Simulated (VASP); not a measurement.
OSZICAR of a VASP run on HgS (zinc blende):

### OSZICAR
```
       N       E                     dE             d eps       ncg     rms          rms(c)
DAV:   1     0.120757192271E+03    0.12076E+03   -0.90115E+03   520   0.127E+03
DAV:   2     0.911486139057E-01   -0.12067E+03   -0.11315E+03   580   0.290E+02
DAV:   3    -0.491116780231E+01   -0.50023E+01   -0.49805E+01   630   0.623E+01
DAV:   4    -0.495004586750E+01   -0.38878E-01   -0.38872E-01   580   0.565E+00
DAV:   5    -0.495065080731E+01   -0.60494E-03   -0.60494E-03   625   0.692E-01    0.111E+01
DAV:   6    -0.450898380366E+01    0.44167E+00   -0.93205E-01   770   0.152E+01    0.833E+00
DAV:   7    -0.450115638155E+01    0.78274E-02   -0.19866E-01   535   0.371E+00    0.368E+00
DAV:   8    -0.449913772377E+01    0.20187E-02   -0.23681E-02   570   0.232E+00    0.317E-01
DAV:   9    -0.449876912842E+01    0.36860E-03   -0.35999E-03   610   0.105E+00    0.115E-01
DAV:  10    -0.449877018154E+01   -0.10531E-05   -0.29907E-04   560   0.250E-01    0.659E-02
DAV:  11    -0.449877516516E+01   -0.49836E-05   -0.28476E-05   595   0.451E-02    0.695E-02
DAV:  12    -0.449877532715E+01   -0.16199E-06   -0.53314E-06   545   0.206E-02
   1 F= -.51068535E+01 E0= -.51067411E+01  d E =-.510685E+01
       N       E                     dE             d eps       ncg     rms          rms(c)
DAV:   1    -0.485671116656E+01   -0.35794E+00   -0.66946E+00   530   0.345E+01    0.488E+00
DAV:   2    -0.458151330335E+01    0.27520E+00   -0.62548E-01   550   0.124E+01    0.190E+00
DAV:   3    -0.454820580783E+01    0.33307E-01   -0.85027E-02   550   0.343E+00    0.181E+00
DAV:   4    -0.454420377902E+01    0.40020E-02   -0.64197E-03   530   0.722E-01    0.366E-01
DAV:   5    -0.454373570416E+01    0.46807E-03   -0.15838E-03   640   0.641E-01    0.588E-02
DAV:   6    -0.454375320071E+01   -0.17497E-04   -0.21330E-04   530   0.167E-01    0.458E-02
DAV:   7    -0.454375969311E+01   -0.64924E-05   -0.57885E-06   575   0.197E-02    0.223E-02
DAV:   8    -0.454375962435E+01    0.68754E-07   -0.50362E-06   525   0.339E-02
   2 F= -.51140408E+01 E0= -.51139284E+01  d E =-.718731E-02
       N       E                     dE             d eps       ncg     rms          rms(c)
DAV:   1    -0.456909319150E+01   -0.25333E-01   -0.74389E-01   530   0.113E+01    0.142E+00
DAV:   2    -0.453699909222E+01    0.32094E-01   -0.75751E-02   555   0.447E+00    0.534E-01
DAV:   3    -0.453356387187E+01    0.34352E-02   -0.10994E-02   540   0.118E+00    0.507E-01
DAV:   4    -0.453334064399E+01    0.22323E-03   -0.73760E-04   540   0.325E-01    0.672E-02
DAV:   5    -0.453330472424E+01    0.35920E-04   -0.24598E-04   640   0.257E-01    0.439E-02
DAV:   6    -0.453330818617E+01   -0.34619E-05   -0.28304E-05   565   0.709E-02    0.156E-02
DAV:   7    -0.453330877527E+01   -0.58911E-06   -0.33213E-07   340   0.539E-03
   3 F= -.51159505E+01 E0= -.51158380E+01  d E =-.909694E-02
       N       E                     dE             d eps       ncg     rms          rms(c)
DAV:   1    -0.453449648958E+01   -0.11883E-02   -0.44223E-03   530   0.873E-01    0.115E-01
DAV:   2    -0.453430560890E+01    0.19088E-03   -0.44940E-04   550   0.341E-01    0.430E-02
DAV:   3    -0.453428369133E+01    0.21918E-04   -0.64633E-05   545   0.920E-02    0.412E-02
DAV:   4    -0.453428013876E+01    0.35526E-05   -0.43408E-06   525   0.234E-02    0.586E-03
DAV:   5    -0.453427933131E+01    0.80745E-06   -0.14426E-06   324   0.201E-02
   4 F= -.51159507E+01 E0= -.51158382E+01  d E =-.909715E-02
```

Problem. Which electronic solver shows in the log?

Solution. It is blocked Davidson (ALGO = Normal, or the opening steps of other solvers). The INCAR had ALGO = Normal.

Problem. Can the final energy be trusted as converged?

Solution. Self-consistency was reached. It stopped with EDIFF = 1E-6, NELM = 100, NSW = 60 and EDIFFG = -0.01 after 4 ionic steps (PBE GGA with D3 dispersion (zero damping), plane waves, VASP's PBE PAW potentials (set 64)). Energy and stress use the plane-wave basis of the starting cell.

The compound is HgS in the zinc blende structure, metacinnabar; cinnabar is the stable form. This run relaxes it. Symmetry was kept, so distortions that lower it aren't found.
